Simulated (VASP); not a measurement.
Here is the system:

```
EuS
1.0
    0.00000     2.85163     2.85163
    2.85163     0.00000     2.85163
    2.85163     2.85163     0.00000
Eu S
1 1
Direct
  0.00000   0.00000   0.00000
  0.50000   0.50000   0.50000
```

Calculation: optB86b-vdW, VASP's PBE PAW potentials (set 64) (plane waves; VASP). Numerical set-up: 520 eV cut-off, 8×8×8 Γ-centred mesh, Gaussian smearing of 0.050 eV, potentials Eu_2 S.

The 4f electrons are frozen in the core of the lanthanide potential, so 4f levels, which can set the real gap, and their magnetism are missing.

Q: Estimate the energy per atom (σ→0), pressure, band gap (on the k-mesh) with the smallest direct gap where there is one.

A: 
| Quantity | Value |
|---|---|
| band gap (on the k-mesh) | 1.71 eV |
| smallest direct gap (on the k-mesh) | 2.12 eV |
| energy per atom (σ→0) | -3.481 eV/atom |
| pressure | 4.48 GPa |

Total energies compare only between runs with the same potentials, cut-off and functional.

The compound is EuS in the rock salt structure. This cell is one point of a volume scan, at 0.94 of the reference volume.
